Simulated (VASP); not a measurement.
# SbAs (zincblende type) (F-43m) in VASP: notebook

Runs on SbAs (zincblende type). Level: PBEsol. Tasks: single point.

Everything below comes from runs of VASP 6.6.1. Logs are shortened: lines on timing, memory, paths and dates and some standing lists are left out, and cuts for length are marked.

## (1) The cell of the first run

The structure is cubic, space group F-43m (No. 216). The conventional cell has a = 6.429 Å, b = 6.429 Å, c = 6.429 Å, α = 90.00°, β = 90.00°, γ = 90.00°. Within 3.7 Å of Sb (site symmetry -43m) lie 4 As at 2.78 Å. As (site symmetry -43m) has 4 Sb at 2.78 Å within 3.7 Å.

## (2) Single point, PBEsol (33.22 Å³/atom)

INCAR reads:

```
ALGO = Normal
EDIFF = 1E-6
ENCUT = 500
GGA = PS
GGA_COMPAT = False
ISIF = 2
ISMEAR = -1
LASPH = True
LCHARG = True
LELF = True
LREAL = False
LVHAR = True
LWAVE = False
NBANDS = 12
NELM = 120
PREC = Accurate
SIGMA = 0.1
```

KPOINTS reads:

```
k-points
0
Gamma
  12 12 12
```

POSCAR reads:

```
SbAs
1.0
    0.0000000000      3.2146490509      3.2146490509
    3.2146490509      0.0000000000      3.2146490509
    3.2146490509      3.2146490509      0.0000000000
Sb As
1 1
Direct
    0.0000000000      0.0000000000      0.0000000000
    0.2500000000      0.2500000000      0.2500000000
```

Potentials or basis: VASP PAW PBE potentials, release 64 (Sb, As).

Launch:

```bash
cat potpaw_PBE.64/Sb/POTCAR potpaw_PBE.64/As/POTCAR > POTCAR
mpirun -np 1 vasp_std > vasp.out
```

OUTCAR:

```text
EDIFF = 1E-6
   ENCUT = 500
   GGA = PS
   ISIF = 2
   ISMEAR = -1
   LASPH = True
   LREAL = False
   NELM = 120
   PREC = Accurate

 ion  position               nearest neighbor table
   1  0.000  0.000  0.000-   2 2.78   2 2.78   2 2.78   2 2.78
   2  0.250  0.250  0.250-   1 2.78   1 2.78   1 2.78   1 2.78

  LATTYP: Found a face centered cubic cell.
 ALAT       =     6.4292981018

  Lattice vectors:

 A1 = (   0.0000000000,   3.2146490509,   3.2146490509)
 A2 = (   3.2146490509,   0.0000000000,   3.2146490509)
 A3 = (   3.2146490509,   3.2146490509,   0.0000000000)

Analysis of symmetry for initial positions (statically):
=====================================================================
 Subroutine PRICEL returns:
 Original cell was already a primitive cell.

 Routine SETGRP: Setting up the symmetry group for a
 face centered cubic supercell.

 Subroutine GETGRP returns: Found 24 space group operations
 (whereof 24 operations were pure point group operations)
 out of a pool of 48 trial point group operations.

The static configuration has the point symmetry T_d .

Analysis of symmetry for dynamics (positions and initial velocities):
=====================================================================
 Subroutine PRICEL returns:
 Original cell was already a primitive cell.

 Routine SETGRP: Setting up the symmetry group for a
 face centered cubic supercell.

 Subroutine GETGRP returns: Found 24 space group operations
 (whereof 24 operations were pure point group operations)
 out of a pool of 48 trial point group operations.

The dynamic configuration has the point symmetry T_d .

 Subroutine INISYM returns: Found 24 space group operations
 (whereof 24 operations are pure point group operations),
 and found     1 'primitive' translations

----------------------------------------------------------------------------------------

                                     Primitive cell

  volume of cell :      66.4402

  direct lattice vectors                    reciprocal lattice vectors
     0.000000000  3.214649051  3.214649051    -0.155537974  0.155537974  0.155537974
     3.214649051  0.000000000  3.214649051     0.155537974 -0.155537974  0.155537974
     3.214649051  3.214649051  0.000000000     0.155537974  0.155537974 -0.155537974

  length of vectors
     4.546200286  4.546200286  4.546200286     0.269399673  0.269399673  0.269399673

  position of ions in fractional coordinates (direct lattice)
     0.000000000  0.000000000  0.000000000
     0.250000000  0.250000000  0.250000000

  ion indices of the primitive-cell ions
   primitive index   ion index
                 1           1
                 2           2

----------------------------------------------------------------------------------------

 KPOINTS: k-points

Automatic generation of k-mesh.
 Grid dimensions read from file:
 generate k-points for:   12   12   12

 Generating k-lattice:

  Cartesian coordinates                     Fractional coordinates (reciprocal lattice)
    -0.012961498  0.012961498  0.012961498     0.083333333  0.000000000  0.000000000
     0.012961498 -0.012961498  0.012961498     0.000000000  0.083333333  0.000000000
     0.012961498  0.012961498 -0.012961498     0.000000000  0.000000000  0.083333333

  Length of vectors
     0.022449973  0.022449973  0.022449973

  Shift w.r.t. Gamma in fractional coordinates (k-lattice)
     0.000000000  0.000000000  0.000000000

 Subroutine IBZKPT returns following result:
 ===========================================

 Found     72 irreducible k-points:

 Following reciprocal coordinates:
            Coordinates               Weight
  0.000000  0.000000  0.000000      1.000000
  0.083333  0.000000  0.000000      8.000000
  0.166667  0.000000  0.000000      8.000000
  0.250000  0.000000  0.000000      8.000000
  0.333333  0.000000  0.000000      8.000000
  0.416667  0.000000  0.000000      8.000000
[... 16 lines left out ...]
  0.500000  0.166667  0.000000     24.000000
 -0.416667  0.166667  0.000000     24.000000
 [... further k-points ...]
   k-points           NKPTS =     72   k-points in BZ     NKDIM =     72   number of bands    NBANDS=     12
   number of dos      NEDOS =    301   number of ions     NIONS =      2
   total plane-waves  NPLWV =  46656
   dimension x,y,z NGX =    36 NGY =   36 NGZ =   36
   dimension x,y,z NGXF=    72 NGYF=   72 NGZF=   72
   ions per type =               1   1
   NGX,Y,Z   is equivalent  to a cutoff of  13.16, 13.16, 13.16 a.u.
   NGXF,Y,Z  is equivalent  to a cutoff of  26.33, 26.33, 26.33 a.u.
 SYSTEM =  unknown system
   PREC   = accura    normal or accurate (medium, high low for compatibility)
   ISTART =      0    job   : 0-new  1-cont  2-samecut
   ICHARG =      2    charge: 1-file 2-atom 10-const
   ISPIN  =      1    spin polarized calculation?
   LNONCOLLINEAR =      F non collinear calculations
   LSORBIT =      F    spin-orbit coupling
   LASPH  =      T    aspherical Exc in radial PAW
   ENCUT  =  500.0 eV  36.75 Ry    6.06 a.u.   8.29  8.29  8.29*2*pi/ulx,y,z
   NELM   =    120;   NELMIN=  2; NELMDL= -5     # of ELM steps
   EDIFF  = 0.1E-05   stopping-criterion for ELM
   LREAL  =      F    real-space projection
   EDIFFG = 0.1E-04   stopping-criterion for IOM
   NSW    =      0    number of steps for IOM
   IBRION =     -1    ionic relax: 0-MD 1-quasi-New 2-CG
   NFREE  =      0    steps in history (QN), initial steepest desc. (CG)
   ISIF   =      2    stress and relaxation
   ISYM   =      2    0-nonsym 1-usesym 2-fastsym
   POTIM  = 0.5000    time-step for ionic-motion
   TEBEG  =    0.0;   TEEND  =   0.0 temperature during run
   PSTRESS=    0.0 pullay stress
   NELECT =      10.0000    total number of electrons
   NUPDOWN=      -1.0000    fix difference up-down
   EMIN   =  10.00;   EMAX   =-10.00  energy-range for DOS
   EFERMI =   0.00;   METHOD = LEGACY
   ISMEAR =    -1;   SIGMA  =   0.10  broadening in eV -4-tet -1-fermi 0-gaus
   EFERMI_NEDOS =   21; number of points for ismear=-14 and -15
   IALGO  =     38    algorithm
   IMIX   =      4    mixing-type and parameters
     AMIX     =   0.40;   BMIX     =  1.00
     AMIX_MAG =   1.60;   BMIX_MAG =  1.00
  volume/ion in A,a.u.               =      33.22       224.18
  Fermi-wavevector in a.u.,A,eV,Ry     =   0.870826  1.645622 10.317808  0.758337
  Thomas-Fermi vector in A             =   1.989846
   LORBIT       =      0    0 simple, 1 ext, 2 COOP (PROOUT), +10 PAW based schemes
   GGA     = PS    functional components
   LHFCALC =     F    Hartree Fock is set to
   AEXX    =    0.0000 exact exchange contribution
   IVDW    =     0    specifies the selected vdW correction
   LEPSILON=     F    determine dielectric tensor
   LRPA    =     F    only Hartree local field effects (RPA)
 non-spin polarized calculation
  energy-cutoff  :      500.00
  volume of cell :       66.44
 maximum number of plane-waves:      1713
 NGX is ok and might be reduce to    36
   NGX = 17   NGY = 17   NGZ = 17

 number of electron      10.0000001 magnetization

 Free energy of the ion-electron system (eV)
  ---------------------------------------------------
  ext. energy  EPLUGINS =         0.00000000
  ---------------------------------------------------
  free energy    TOTEN  =        -8.95276510 eV

  energy without entropy =       -8.92242223  energy(sigma->0) =       -8.93759367

 E-fermi :   3.9277     XC(G=0):  -8.6191

 val. band max:        3.9174495816   @ k =  -0.3333   0.3333   0.1667
 cond. band min:       3.9380931499   @ k =   0.1667   0.1667   0.0000
 fundamental gap:      0.0206435683
 Fermi energy:         3.9276726591

 k-point     1 :       0.0000    0.0000    0.0000
  band No.  band energies     occupation
      1      -8.9624      2.00000
      2      -1.5148      2.00000
      3       1.9312      2.00000
      4       1.9312      2.00000
      5       1.9312      2.00000
      6       4.5702      0.00324
      7       4.5702      0.00324
      8       4.5702      0.00324
      9       8.2378      0.00000
     10      11.0490      0.00000
     11      11.0490      0.00000
     12      12.3371      0.00000

 k-point     2 :       0.0833    0.0000    0.0000
  band No.  band energies     occupation
      1      -8.9076      2.00000
      2      -1.7848      2.00000
      3       1.8435      2.00000
      4       1.8435      2.00000
      5       1.9723      2.00000
      6       4.6878      0.00100
      7       4.6974      0.00091
      8       4.6974      0.00091
      9       8.5421      0.00000
     10      10.7297      0.00000
     11      10.7297      0.00000
     12      12.0676      0.00000

 k-point     3 :       0.1667    0.0000    0.0000
  band No.  band energies     occupation
      1      -8.7470      2.00000
      2      -2.4350      2.00000
      3       1.6378      2.00000
      4       1.6378      2.00000
      5       1.9516      2.00000
      6       4.9992      0.00004
      7       4.9992      0.00004
      8       5.1413      0.00001
      9       9.2454      0.00000
     10      10.3570      0.00000
     11      10.3570      0.00000
     12      11.6984      0.00000

 k-point     4 :       0.2500    0.0000    0.0000
  band No.  band energies     occupation
      1      -8.4951      2.00000
      2      -3.2201      2.00000
      3       1.4090      2.00000
      4       1.4090      2.00000
      5       1.8002      2.00000
      6       5.3223      0.00000
      7       5.3223      0.00000
      8       5.9453      0.00000
      9       9.7605      0.00000
     10      10.2784      0.00000
     11      10.2784      0.00000
     12      11.8476      0.00000

 k-point     5 :       0.3333    0.0000    0.0000
  band No.  band energies     occupation
      1      -8.1860      2.00000
      2      -3.9712      2.00000
      3       1.2180      2.00000
      4       1.2180      2.00000
      5       1.6192      2.00000
      6       5.5522      0.00000
      7       5.5522      0.00000
      8       6.9465      0.00000
      9       9.7943      0.00000
     10      10.5825      0.00000
     11      10.5825      0.00000
     12      12.3155      0.00000
[... 228 lines left out ...]
      1      -8.2047      2.00000
      2      -3.8279      2.00000
      3       0.5274      2.00000
      4       0.8109      2.00000
      5       3.1152      1.99941
      6       4.3822      0.02101
      7       6.3771      0.00000
      8       6.5585      0.00000
      9       9.2523      0.00000
     10      10.7991      0.00000
     11      11.5503      0.00000
     12      12.8782      0.00000

 k-point    22 :       0.4167    0.1667    0.0000
  band No.  band energies     occupation
      1      -7.8923      2.00000
      2      -4.4399      2.00000
      3       0.1834      2.00000
      4       0.7264      2.00000
      5       2.9993      1.99981
      6       4.9527      0.00007
      7       6.4770      0.00000
      8       6.9233      0.00000
      9       9.9406      0.00000
     10      10.8418      0.00000
     11      11.9507      0.00000
     12      12.5179      0.00000

 k-point    23 :       0.5000    0.1667    0.0000
  band No.  band energies     occupation
      1      -7.6402      2.00000
      2      -4.8652      2.00000
      3      -0.0569      2.00000
      4       0.7370      2.00000
      5       2.8972      1.99993
      6       5.3836      0.00000
      7       6.4149      0.00000
      8       7.4187      0.00000
      9      10.1558      0.00000
     10      10.9721      0.00000
     11      11.8660      0.00000
     12      12.1003      0.00000

 k-point    24 :      -0.4167    0.1667    0.0000
  band No.  band energies     occupation
      1      -7.6010      2.00000
      2      -4.9268      2.00000
      3      -0.1629      2.00000
      4       0.8403      2.00000
      5       2.8418      1.99996
      6       5.6263      0.00000
      7       6.2443      0.00000
      8       7.6650      0.00000
      9       9.8541      0.00000
     10      10.9466      0.00000
     11      11.2442      0.00000
     12      12.5357      0.00000

 [... further k-points ...]

------------------------ aborting loop because EDIFF is reached ----------------------------------------

  FORCE on cell =-STRESS in cart. coord.  units (eV):
  Direction    XX          YY          ZZ          XY          YZ          ZX
  --------------------------------------------------------------------------------------
  -------------------------------------------------------------------------------------
  Total        0.0571838      0.0571838      0.0571838      0.0000000      0.0000000      0.0000000
  in kB        1.3789640      1.3789640      1.3789640      0.0000000      0.0000000      0.0000000
  external PRESSURE =       1.3789640 kB  Pullay stress =       0.0000000 kB

 VOLUME and BASIS-vectors are now :
 -----------------------------------------------------------------------------
  energy-cutoff  :      500.00
  volume of cell :       66.44
      direct lattice vectors                 reciprocal lattice vectors
     0.000000000  3.214649051  3.214649051    -0.155537974  0.155537974  0.155537974
     3.214649051  0.000000000  3.214649051     0.155537974 -0.155537974  0.155537974
     3.214649051  3.214649051  0.000000000     0.155537974  0.155537974 -0.155537974

 POSITION                                       TOTAL-FORCE (eV/Angst)
 -----------------------------------------------------------------------------------
      0.00000      0.00000      0.00000        -0.000000     -0.000000     -0.000000
      1.60732      1.60732      1.60732         0.000000      0.000000      0.000000
 -----------------------------------------------------------------------------------
    total drift:                               -0.000000     -0.000000      0.000000

  FREE ENERGIE OF THE ION-ELECTRON SYSTEM (eV)
  ---------------------------------------------------
  free  energy   TOTEN  =        -8.9527651028 eV

  energy  without entropy=       -8.9224222293  energy(sigma->0) =       -8.93759367
```

It took 48 s on 1 thread of Intel Xeon (Emerald Rapids), shared host; peak memory 0.24 GiB.

Results:

```yaml
Free_energy: -8.9528 eV
Pressure: 0.1 GPa
Band_gap_on_the_k_mesh: zero (bands 5 and 6 overlap by 1.41 eV)
```

Levels at points of the mesh, in eV from the Fermi level:
| k point | band 3 | band 4 | band 5 | band 6 | band 7 | band 8 |
| --- | --- | --- | --- | --- | --- | --- |
| (0.00, 0.00, 0.00) | -2.00 | -2.00 | -2.00 | 0.64 | 0.64 | 0.64 |
| (0.50, 0.00, 0.00) | -2.88 | -2.88 | -2.49 | 1.77 | 1.77 | 4.41 |
| (0.50, 0.50, 0.00) | -3.88 | -3.88 | -0.74 | -0.50 | 4.84 | 4.84 |

Caveat: the PAW data sets were made with another functional, which shifts forces and pressure a little; spin-orbit coupling is left out, which moves the levels of the heavy elements.

## (3) Single point, PBEsol (28.24 Å³/atom)

This run uses another cell than the first one, of 28.24 Å³/atom.

INCAR reads:

```
SYSTEM = SbAs
PREC = Accurate ; ENCUT = 500
EDIFF = 1E-6 ; ISMEAR = -1
SIGMA = 0.1 ; LREAL = .FALSE.
LASPH = .TRUE. ; NELM = 120
ALGO = Normal ; ISIF = 2
LWAVE = .FALSE. ; LCHARG = .TRUE.
GGA = PS ; LELF = .TRUE.
LVHAR = .TRUE. ; NBANDS = 12
GGA_COMPAT = .FALSE.
```

KPOINTS reads:

```
regular mesh
0
G
  12 12 12
  0 0 0
```

POSCAR reads:

```
SbAs
1.0
    0.0000000000      3.0451349396      3.0451349396
    3.0451349396      0.0000000000      3.0451349396
    3.0451349396      3.0451349396      0.0000000000
Sb As
1 1
Direct
    0.0000000000      0.0000000000      0.0000000000
    0.2500000000      0.2500000000      0.2500000000
```

Potentials or basis: VASP PAW PBE potentials, release 64 (Sb, As).

Launch:

```bash
cat potpaw_PBE.64/Sb/POTCAR potpaw_PBE.64/As/POTCAR > POTCAR
mpirun -np 1 vasp_std > vasp.out
```

Wall time 31 s (1 thread of Intel Xeon 8481C, shared host); peak memory 0.2 GiB.

Results (log left out):

```
Free energy            : -8.6772 eV
Pressure               : 10.0 GPa
Band gap on the k mesh : zero (bands 5 and 6 overlap by 1.99 eV)
```

Levels at points of the mesh, in eV from the Fermi level:
```csv
k point,band 2,band 3,band 4,band 5,band 6,band 7,band 8,band 9
"(0.00, 0.00, 0.00)",-4.64,-2.41,-2.41,-2.41,0.46,0.46,0.46,4.36
"(0.50, 0.00, 0.00)",-9.33,-3.46,-3.46,-2.59,1.68,1.68,4.81,6.60
"(0.50, 0.50, 0.00)",-10.30,-4.69,-4.69,-1.13,-0.79,5.67,5.67,6.98
```

Caveat: the cell stands under pressure; the PAW data sets were made with another functional, which shifts forces and pressure a little; spin-orbit coupling is left out, which moves the levels of the heavy elements.

The gap in the log of VASP goes by the Fermi energy; the results here count the filled bands.